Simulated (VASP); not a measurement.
# AgAu (P4/mmm) in VASP: settings compared

AgAu is run at these levels: PBE, r2SCAN; tasks: single point.

Program: VASP 6.6.1. These are calculated values, not measurements. Logs are shortened: lines on timing, memory, paths and dates and some standing lists are left out, and cuts for length are marked.

## Step 1: The cell of the first run

It takes space group P4/mmm (No. 123, tetragonal). The conventional cell has a = 2.956 Å, b = 2.956 Å, c = 4.245 Å, α = 90.00°, β = 90.00°, γ = 90.00°. Ag (site symmetry 4/mmm) has 4 Ag at 2.96 Å and 8 Au at 2.98 Å within 3.9 Å. Within 3.9 Å of Au (site symmetry 4/mmm) lie 4 Au at 2.96 Å and 8 Ag at 2.98 Å.

## Step 2: Single point, PBE (18.55 Å³/atom)

Input file INCAR:

```
SYSTEM = AgAu
PREC = Accurate
ENCUT = 500
EDIFF = 1E-6
ISMEAR = -1
SIGMA = 0.05
LREAL = .FALSE.
LASPH = .TRUE.
NELM = 120
ALGO = Normal
ISIF = 2
LWAVE = .FALSE.
LCHARG = .FALSE.
GGA = PE
NBANDS = 18
GGA_COMPAT = .FALSE.
```

Input file KPOINTS:

```
regular mesh
0
G
  9 9 6
  0 0 0
```

Input file POSCAR:

```
AgAu
1.0
    2.9563991403      0.0000000000      0.0000000000
    0.0000000000      2.9563991403      0.0000000000
    0.0000000000      0.0000000000      4.2446515855
Ag Au
1 1
Direct
    0.0000000000      0.0000000000      0.0000000000
    0.5000000000      0.5000000000      0.5000000000
```

Potentials or basis: VASP PAW PBE potentials, release 64 (Ag, Au).

Run with:

```
$ cat potpaw_PBE.64/Ag/POTCAR potpaw_PBE.64/Au/POTCAR > POTCAR
$ mpirun -np 1 vasp_std > vasp.out
```

OUTCAR:

```text
SYSTEM = AgAu
   PREC = Accurate
   ENCUT = 500
   EDIFF = 1E-6
   ISMEAR = -1
   LREAL = .FALSE.
   LASPH = .TRUE.
   NELM = 120
   ISIF = 2
   GGA = PE

 ion  position               nearest neighbor table
   1  0.000  0.000  0.000-   2 2.98   2 2.98   2 2.98   2 2.98   2 2.98   2 2.98   2 2.98   2 2.98

   2  0.500  0.500  0.500-   1 2.98   1 2.98   1 2.98   1 2.98   1 2.98   1 2.98   1 2.98   1 2.98

  LATTYP: Found a simple tetragonal cell.
 ALAT       =     2.9563991403
 C/A-ratio  =     1.4357505141

  Lattice vectors:

 A1 = (   2.9563991403,   0.0000000000,   0.0000000000)
 A2 = (   0.0000000000,   2.9563991403,   0.0000000000)
 A3 = (   0.0000000000,   0.0000000000,   4.2446515855)

Analysis of symmetry for initial positions (statically):
=====================================================================
 Subroutine PRICEL returns:
 Original cell was already a primitive cell.

 Routine SETGRP: Setting up the symmetry group for a
 simple tetragonal supercell.

 Subroutine GETGRP returns: Found 16 space group operations
 (whereof 16 operations were pure point group operations)
 out of a pool of 16 trial point group operations.

The static configuration has the point symmetry D_4h.

Analysis of symmetry for dynamics (positions and initial velocities):
=====================================================================
 Subroutine PRICEL returns:
 Original cell was already a primitive cell.

 Routine SETGRP: Setting up the symmetry group for a
 simple tetragonal supercell.

 Subroutine GETGRP returns: Found 16 space group operations
 (whereof 16 operations were pure point group operations)
 out of a pool of 16 trial point group operations.

The dynamic configuration has the point symmetry D_4h.

 Subroutine INISYM returns: Found 16 space group operations
 (whereof 16 operations are pure point group operations),
 and found     1 'primitive' translations

----------------------------------------------------------------------------------------

                                     Primitive cell

  volume of cell :      37.0995

  direct lattice vectors                    reciprocal lattice vectors
     2.956399140  0.000000000  0.000000000     0.338249320  0.000000000  0.000000000
     0.000000000  2.956399140  0.000000000     0.000000000  0.338249320  0.000000000
     0.000000000  0.000000000  4.244651585     0.000000000  0.000000000  0.235590597

[... 80 lines left out ...]
   LASPH  =      T    aspherical Exc in radial PAW
   ENCUT  =  500.0 eV  36.75 Ry    6.06 a.u.   5.39  5.39  7.74*2*pi/ulx,y,z
   NELM   =    120;   NELMIN=  2; NELMDL= -5     # of ELM steps
   EDIFF  = 0.1E-05   stopping-criterion for ELM
   LREAL  =      F    real-space projection
   EDIFFG = 0.1E-04   stopping-criterion for IOM
   NSW    =      0    number of steps for IOM
   IBRION =     -1    ionic relax: 0-MD 1-quasi-New 2-CG
   NFREE  =      0    steps in history (QN), initial steepest desc. (CG)
   ISIF   =      2    stress and relaxation
   ISYM   =      2    0-nonsym 1-usesym 2-fastsym
   POTIM  = 0.5000    time-step for ionic-motion
   TEBEG  =    0.0;   TEEND  =   0.0 temperature during run
   PSTRESS=    0.0 pullay stress
   NELECT =      22.0000    total number of electrons
   NUPDOWN=      -1.0000    fix difference up-down
   EMIN   =  10.00;   EMAX   =-10.00  energy-range for DOS
   EFERMI =   0.00;   METHOD = LEGACY
   ISMEAR =    -1;   SIGMA  =   0.05  broadening in eV -4-tet -1-fermi 0-gaus
   EFERMI_NEDOS =   21; number of points for ismear=-14 and -15
   IALGO  =     38    algorithm
   IMIX   =      4    mixing-type and parameters
     AMIX     =   0.40;   BMIX     =  1.00
     AMIX_MAG =   1.60;   BMIX_MAG =  1.00
  volume/ion in A,a.u.               =      18.55       125.18
  Fermi-wavevector in a.u.,A,eV,Ry     =   1.375391  2.599113 25.738165  1.891702
  Thomas-Fermi vector in A             =   2.500731
   LORBIT       =      0    0 simple, 1 ext, 2 COOP (PROOUT), +10 PAW based schemes
   GGA     = PE    functional components
   LHFCALC =     F    Hartree Fock is set to
   AEXX    =    0.0000 exact exchange contribution
   IVDW    =     0    specifies the selected vdW correction
   LEPSILON=     F    determine dielectric tensor
   LRPA    =     F    only Hartree local field effects (RPA)
 non-spin polarized calculation
  energy-cutoff  :      500.00
  volume of cell :       37.10
 maximum number of plane-waves:       960
 NGX is ok and might be reduce to    24
   NGX = 11   NGY = 11   NGZ = 15

 number of electron      22.0000001 magnetization

 Free energy of the ion-electron system (eV)
  ---------------------------------------------------
  ext. energy  EPLUGINS =         0.00000000
  ---------------------------------------------------
  free energy    TOTEN  =        -6.05771978 eV

  energy without entropy =       -6.05295448  energy(sigma->0) =       -6.05533713

 E-fermi :   7.7130     XC(G=0): -11.9620

 val. band max:        7.5837957364   @ k =   0.4444   0.1111   0.5000
 cond. band min:       7.7622624819   @ k =   0.4444   0.3333   0.1667
 fundamental gap:      0.1784667455
 Fermi energy:         7.7129743560

 k-point     1 :       0.0000    0.0000    0.0000
  band No.  band energies     occupation
      1      -0.4552      2.00000
      2       1.6519      2.00000
      3       1.7948      2.00000
      4       3.2526      2.00000
      5       3.3514      2.00000
      6       3.3514      2.00000
[... 481 lines left out ...]
      5       3.3086      2.00000
      6       3.5449      2.00000
[... 10 lines left out ...]
     17      21.0953      0.00000
     18      22.5830      0.00000

 [... further k-points ...]

------------------------ aborting loop because EDIFF is reached ----------------------------------------

  FORCE on cell =-STRESS in cart. coord.  units (eV):
  Direction    XX          YY          ZZ          XY          YZ          ZX
  --------------------------------------------------------------------------------------
  -------------------------------------------------------------------------------------
  Total       -1.0094992     -1.0094992     -0.8272019      0.0000000     -0.0000000     -0.0000000
  in kB      -43.5961731    -43.5961731    -35.7234929      0.0000000     -0.0000000     -0.0000000
  external PRESSURE =     -40.9719463 kB  Pullay stress =       0.0000000 kB

 VOLUME and BASIS-vectors are now :
 -----------------------------------------------------------------------------
  energy-cutoff  :      500.00
  volume of cell :       37.10
      direct lattice vectors                 reciprocal lattice vectors
     2.956399140  0.000000000  0.000000000     0.338249320  0.000000000  0.000000000
     0.000000000  2.956399140  0.000000000     0.000000000  0.338249320  0.000000000
     0.000000000  0.000000000  4.244651585     0.000000000  0.000000000  0.235590597

 POSITION                                       TOTAL-FORCE (eV/Angst)
 -----------------------------------------------------------------------------------
      0.00000      0.00000      0.00000         0.000000      0.000000      0.000000
      1.47820      1.47820      2.12233         0.000000      0.000000      0.000000
 -----------------------------------------------------------------------------------
    total drift:                                0.000000      0.000000     -0.000000

  FREE ENERGIE OF THE ION-ELECTRON SYSTEM (eV)
  ---------------------------------------------------
  free  energy   TOTEN  =        -6.0577197848 eV

  energy  without entropy=       -6.0529544817  energy(sigma->0) =       -6.05533713
```

stdout:

```text
POSCAR found type information on POSCAR AgAu
 POSCAR found :  2 types and       2 ions
 scaLAPACK will be used
 LDA part: xc-table for (Slater+PW92), standard interpolation
 POSCAR, INCAR and KPOINTS ok, starting setup
 FFT: planning ... GRIDC
 FFT: planning ... GRID_SOFT
 FFT: planning ... GRID
 WAVECAR not read
 entering main loop
```

It took 12 s on 1 thread of Intel Xeon 8481C, shared host; peak memory 0.18 GiB.

Results:

| Quantity | Value |
| --- | --- |
| Free energy | -6.0577 eV |
| Pressure | -4.1 GPa |
| Band gap on the k mesh | zero (bands 11 and 12 overlap by 5.75 eV) |

Stress tensor (GPa, compression positive):
```
-4.36  0.00  0.00
 0.00 -4.36  0.00
 0.00  0.00 -3.57
```

Caveat: the cell stands under tension; spin-orbit coupling is left out, which moves the levels of the heavy elements.

## Step 3: Single point, r2SCAN

This run uses another cell than the first one, of 16.77 Å³/atom.

Input file POSCAR:

```
AgAu
1.0
    2.8482367843      0.0000000000      0.0000000000
    0.0000000000      2.8482367843      0.0000000000
    0.0000000000      0.0000000000      4.1354515817
Ag Au
1 1
Direct
    0.0000000000      0.0000000000      0.0000000000
    0.5000000000      0.5000000000      0.5000000000
```

Input file INCAR.step1:

```
SYSTEM = AgAu
PREC     = Accurate       ! precision mode
ENCUT    = 550            ! plane-wave cutoff, eV
ISMEAR   = -1             ! smearing method
SIGMA    = 0.05           ! smearing width, eV
LREAL    = .FALSE.        ! projectors in reciprocal space
LASPH    = .TRUE.         ! aspherical terms in the spheres
NELM     = 120            ! most SCF steps
NBANDS   = 18             ! bands
GGA      = PE             ! functional
ALGO     = Normal         ! electronic algorithm
EDIFF    = 1E-5           ! SCF threshold, eV
LWAVE    = .TRUE.         ! write WAVECAR
LCHARG   = .FALSE.        ! write CHGCAR
GGA_COMPAT= .FALSE.
```

Input file INCAR.step2:

```
SYSTEM = AgAu
PREC     = Accurate       ! precision mode
ENCUT    = 550            ! plane-wave cutoff, eV
EDIFF    = 1E-6           ! SCF threshold, eV
ISMEAR   = -1             ! smearing method
SIGMA    = 0.05           ! smearing width, eV
LREAL    = .FALSE.        ! projectors in reciprocal space
LASPH    = .TRUE.         ! aspherical terms in the spheres
NELM     = 120            ! most SCF steps
ALGO     = Normal         ! electronic algorithm
ISIF     = 2              ! what is computed and relaxed
LWAVE    = .FALSE.        ! write WAVECAR
LCHARG   = .FALSE.        ! write CHGCAR
METAGGA  = R2SCAN         ! meta-GGA
LMIXTAU  = .TRUE.       
NBANDS   = 18             ! bands
ISTART   = 1            
GGA_COMPAT= .FALSE.
```

Input file KPOINTS:

```
Automatic mesh
0
G
  9 9 6
  0 0 0
```

Potentials or basis: VASP PAW PBE potentials, release 64 (Ag, Au).

Run with:

```
$ cat potpaw_PBE.64/Ag/POTCAR potpaw_PBE.64/Au/POTCAR > POTCAR
$ cp INCAR.step1 INCAR
$ mpirun -np 1 vasp_std > vasp.out
$ cp INCAR.step2 INCAR
$ mpirun -np 1 vasp_std > vasp.out
```

Wall time 48 s (1 thread of Intel Xeon 8481C, shared host); peak memory 0.19 GiB.

It converged, with:

| Quantity | Value |
| --- | --- |
| Free energy | -72.1066 eV |
| Pressure | 5.2 GPa |
| Band gap on the k mesh | zero (bands 11 and 12 overlap by 6.60 eV) |

Levels at points of the mesh, in eV from the Fermi level:
| k point | band 7 | band 8 | band 9 | band 10 | band 11 | band 12 | band 13 | band 14 | band 15 | band 16 |
| --- | --- | --- | --- | --- | --- | --- | --- | --- | --- | --- |
| (0.00, 0.00, 0.00) | -3.97 | -3.88 | -2.64 | -2.48 | -2.48 | 1.08 | 6.34 | 11.20 | 11.20 | 15.95 |
| (0.00, 0.00, 0.50) | -4.25 | -4.25 | -3.71 | -3.70 | -3.70 | -2.84 | 15.13 | 15.13 | 15.38 | 16.07 |

Caveat: the cell stands under pressure; the PAW data sets were made with another functional, which shifts forces and pressure a little; spin-orbit coupling is left out, which moves the levels of the heavy elements.

## Step 4: Single point, PBE

This run uses another cell than the first one, of 17.48 Å³/atom.

Input file INCAR:

```
PREC = Accurate
ENCUT = 500
EDIFF = 1E-6
ISMEAR = -1
SIGMA = 0.05
LREAL = False
LASPH = True
NELM = 120
ALGO = Normal
ISIF = 2
LWAVE = False
LCHARG = True
GGA = PE
LELF = True
LVHAR = True
NBANDS = 18
GGA_COMPAT = False
```

Input file KPOINTS:

```
regular mesh
0
Gamma
  9 9 6
```

Input file POSCAR:

```
AgAu
1.0
    2.8984155173      0.0000000000      0.0000000000
    0.0000000000      2.8984155173      0.0000000000
    0.0000000000      0.0000000000      4.1614015689
Ag Au
1 1
Direct
    0.0000000000      0.0000000000      0.0000000000
    0.5000000000      0.5000000000      0.5000000000
```

Run with:

```
$ cat potpaw_PBE.64/Ag/POTCAR potpaw_PBE.64/Au/POTCAR > POTCAR
$ mpirun -np 1 vasp_std > vasp.out
```

It took 32 s on 1 thread of Intel Xeon 8481C, shared host; peak memory 0.17 GiB.

Results (log left out):

| Item | Value |
| --- | --- |
| Free energy | -6.0714 eV |
| Pressure | 2.3 GPa |
| Band gap on the k mesh | zero (bands 11 and 12 overlap by 6.04 eV) |

Stress tensor (GPa, compression positive):
```
2.09 0.00 0.00
0.00 2.09 0.00
0.00 0.00 2.85
```

Levels at points of the mesh, in eV from the Fermi level:
```tsv
k point	band 8	band 9	band 10	band 11	band 12	band 13	band 14	band 15
(0.00, 0.00, 0.00)	-3.51	-2.35	-2.21	-2.21	1.19	5.97	10.41	10.41
(0.00, 0.00, 0.50)	-3.86	-3.36	-3.33	-3.33	-2.54	14.19	14.19	14.71
```

Caveat: spin-orbit coupling is left out, which moves the levels of the heavy elements.

## Step 5: Summary

| level | cell | cutoff (eV) | gap on the mesh (eV) | pressure (GPa) |
| --- | --- | --- | --- | --- |
| PBE | a = 2.956, b = 2.956, c = 4.245 Å, 2 atoms | 500 | none | -4.1 |
| r2SCAN | a = 2.848, b = 2.848, c = 4.135 Å, 2 atoms | 550 | none | 5.2 |
| PBE | a = 2.898, b = 2.898, c = 4.161 Å, 2 atoms | 500 | none | 2.3 |

Alike in all rows: task single point; potentials or basis VASP PAW PBE potentials, release 64 (Ag, Au); no spin polarisation; k mesh 9 × 9 × 6; smearing fermi-dirac 0.05 eV.

Caveats: spin-orbit coupling is left out, which moves the levels of the heavy elements; the cell stands under tension (at least some runs); the cell stands under pressure (at least some runs); the PAW data sets were made with another functional, which shifts forces and pressure a little (at least some runs).

Absolute energies hang on the potentials; compare differences alone.

The gap in the log of VASP goes by the Fermi energy; the results here count the filled bands.